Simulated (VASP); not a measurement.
VASP runs on SrO (rock salt) share one base input (PBE GGA, plane waves, VASP's PBE PAW potentials (set 64)) and change the settings named in each case.

File POSCAR:
```
SrO
1
    0.0000000000     2.5800000000     2.5800000000
    2.5800000000     0.0000000000     2.5800000000
    2.5800000000     2.5800000000     0.0000000000
Sr O
1 1
Direct
  0.0000000000   0.0000000000   0.0000000000
  0.5000000000   0.5000000000   0.5000000000
```

INCAR:
```
SYSTEM = SrO
PREC = Accurate
ENCUT = 520
EDIFF = 1E-6
NELM = 100
ALGO = Normal
LREAL = .FALSE.
LASPH = .TRUE.
ISMEAR = 0
SIGMA = 0.05
GGA = PE
LMAXMIX = 4
LWAVE = .FALSE.
LCHARG = .FALSE.
ISIF = 2
```

### KPOINTS
```
Automatic mesh
0
Gamma
8 8 8
0 0 0
```

POTCAR, in this order: Sr_sv O (PBE.64 set). Program: vasp_std.

```json
[
 {"change": "base run", "E(σ→0) (eV/atom)": "-6.0240", "pressure (GPa)": "2.35"},
 {"change": "POTCAR Sr_sv O_s (PBE.64 set)", "E(σ→0) (eV/atom)": "-6.0259", "pressure (GPa)": "2.33"},
 {"change": "ENCUT = 800, POTCAR Sr_sv O_h (PBE.64 set)", "E(σ→0) (eV/atom)": "-6.0262", "pressure (GPa)": "0.72"},
 {"change": "ENCUT = 800", "E(σ→0) (eV/atom)": "-6.0269", "pressure (GPa)": "2.36"}
]
```
 Energies of different potentials or functionals have different zeros.

Left out are runs that ran out of time, are held back, or changed the cell or the kind of run, fixed moments of cells without a moment, rows past the twelfth, gaps on odd meshes, pressures of charged cells and columns that move by less than the noise.

The compound is SrO in the rock salt structure. The cell was not relaxed at this level.
